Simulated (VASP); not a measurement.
**A VASP 6.6.1 single-point calculation on LaAs**

INCAR

```
ENCUT = 520
ISIF = 2
LCHARG = .FALSE.
GGA = CA
ISMEAR = 0
NELM = 120
NBANDS = 15
SIGMA = 0.01
LREAL = .FALSE.
IBRION = -1
NSW = 0
EDIFF = 1E-7
LWAVE = .FALSE.
NELECT = 17
PREC = Accurate
LASPH = .TRUE.
```

KPOINTS

```
KPOINTS created by Atomic Simulation Environment
0
Gamma
6 6 6
0 0 0
```

POSCAR

```
La As
 1.0000000000000000
    -0.0000000000000000    3.4001315533467720    3.4001315533467720
     3.4001315533467720    0.0000000000000000    3.4001315533467720
     3.4001315533467720    3.4001315533467720    0.0000000000000000
 La  As
   1   1
Cartesian
  0.0000000000000000  0.0000000000000000 -0.0000000000000000
  1.7000657766733860  1.7000657766733860  1.7000657766733860
```

The recommended LDA PAW datasets give the neutral cell 16 valence electrons.

Command

```
mpirun -np 1 vasp_std
```

OSZICAR

```
N       E                     dE             d eps       ncg     rms          rms(c)
DAV:   1     0.145971406596E+03    0.14597E+03   -0.58860E+03   480   0.131E+03
DAV:   2     0.889419266076E+01   -0.13708E+03   -0.12775E+03   638   0.198E+02
DAV:   3    -0.801373351539E+01   -0.16908E+02   -0.16510E+02   655   0.111E+02
DAV:   4    -0.913923963698E+01   -0.11255E+01   -0.10692E+01   896   0.211E+01
DAV:   5    -0.917866652632E+01   -0.39427E-01   -0.39416E-01   638   0.353E+00    0.407E+00
DAV:   6    -0.842947405316E+01    0.74919E+00   -0.32239E+00   832   0.893E+00    0.257E+00
DAV:   7    -0.837353107549E+01    0.55943E-01   -0.26320E-01   896   0.322E+00    0.118E+00
DAV:   8    -0.836030602598E+01    0.13225E-01   -0.18212E-02   727   0.778E-01    0.417E-01
DAV:   9    -0.835885139527E+01    0.14546E-02   -0.50978E-03   782   0.381E-01    0.978E-02
DAV:  10    -0.835894473832E+01   -0.93343E-04   -0.10606E-03   891   0.278E-01    0.306E-02
DAV:  11    -0.835892179565E+01    0.22943E-04   -0.11076E-04   877   0.104E-01    0.139E-02
DAV:  12    -0.835891804082E+01    0.37548E-05   -0.33839E-05   833   0.538E-02    0.371E-03
DAV:  13    -0.835891808371E+01   -0.42888E-07   -0.23278E-06   846   0.132E-02    0.602E-04
DAV:  14    -0.835891807837E+01    0.53369E-08   -0.92079E-08   514   0.177E-03
   1 F= -.83589181E+01 E0= -.83588347E+01  d E =-.166856E-03
```

From OUTCAR

```
k-points           NKPTS =     16   k-points in BZ     NKDIM =     16   number of bands    NBANDS=     15

   NELECT =      17.0000    total number of electrons

   dimension x,y,z NGX =    36 NGY =   36 NGZ =   36
   dimension x,y,z NGXF=    72 NGYF=   72 NGZF=   72

  energy-cutoff  :      520.00
  volume of cell :       78.62
      direct lattice vectors                 reciprocal lattice vectors
     0.000000000  3.400131553  3.400131553    -0.147053134  0.147053134  0.147053134
     3.400131553  0.000000000  3.400131553     0.147053134 -0.147053134  0.147053134
     3.400131553  3.400131553  0.000000000     0.147053134  0.147053134 -0.147053134

 k-points in reciprocal lattice and weights: KPOINTS created by Atomic Simulation Env
   0.00000000  0.00000000  0.00000000       0.005
   0.16666667  0.00000000  0.00000000       0.037
   0.33333333  0.00000000  0.00000000       0.037
   0.50000000  0.00000000  0.00000000       0.019
   0.16666667  0.16666667  0.00000000       0.028
   0.33333333  0.16666667  0.00000000       0.111
   0.50000000  0.16666667  0.00000000       0.111
  -0.33333333  0.16666667  0.00000000       0.111
   ...

 E-fermi :   4.7113

 k-point     1 :       0.0000    0.0000    0.0000
  band No.  band energies     occupation
      1     -28.7621      2.00000
      2     -12.4918      2.00000
      3     -12.4918      2.00000
      4     -12.4918      2.00000
      5      -6.3795      2.00000
      6       1.6140      2.00000
      7       1.6140      2.00000
      8       1.6140      2.00000
      9       4.1091      2.00000
     10       5.7035      0.00000
     11       5.7035      0.00000
     12       5.7035      0.00000
     13       5.7692      0.00000
     14       5.7706      0.00000
     15       5.9059      0.00000

 k-point     2 :       0.1667    0.0000    0.0000
  band No.  band energies     occupation
      1     -28.7590      2.00000
      2     -12.5700      2.00000
      3     -12.5001      2.00000
      4     -12.5001      2.00000
      5      -6.2378      2.00000
      6       1.3730      2.00000
      7       1.7185      2.00000
      8       1.7185      2.00000
      9       4.7160      0.49953
     10       5.4642      0.00000
     11       5.4642      0.00000
     12       5.6760      0.00000
     13       5.8282      0.00000
     14       5.8282      0.00000
     15       5.9075      0.00000

 k-point     3 :       0.3333    0.0000    0.0000
  band No.  band energies     occupation
      1     -28.7529      2.00000
      2     -12.7176      2.00000
      3     -12.5167      2.00000
      4     -12.5167      2.00000
      5      -5.9764      2.00000
      6       1.3116      2.00000
      7       1.9006      2.00000
      8       1.9006      2.00000
      9       5.2108      0.00000
     10       5.4317      0.00000
     11       5.4317      0.00000
     12       5.6377      0.00000
     13       5.8377      0.00000
     14       5.8377      0.00000
     15       5.9109      0.00000

 ...

  Total        5.4954047      5.4954047      5.4954047      0.0000000      0.0000000      0.0000000
  in kB      111.9935754    111.9935754    111.9935754      0.0000000      0.0000000      0.0000000
  external PRESSURE =     111.9935754 kB  Pullay stress =       0.0000000 kB

 POSITION                                       TOTAL-FORCE (eV/Angst)
 -----------------------------------------------------------------------------------
      0.00000      0.00000      0.00000        -0.000000     -0.000000     -0.000000
      1.70007      1.70007      1.70007         0.000000      0.000000      0.000000
 -----------------------------------------------------------------------------------
    total drift:                               -0.000000     -0.000000      0.000000

  FREE ENERGIE OF THE ION-ELECTRON SYSTEM (eV)
  ---------------------------------------------------
  free  energy   TOTEN  =        -8.3589180784 eV

  energy  without entropy=       -8.3587512224  energy(sigma->0) =       -8.35883465
```

It converged. Results: pressure 11.2 GPa.

The cell is charged and sits in a uniform background.

On sound settings LDA gives a gap of 1.35 eV on its mesh and a pressure of -2.6 GPa for the intended cell.

The run took about 26 s on one core of a shared host (Intel Xeon Platinum 8488C) and held 0.19 GiB at most.
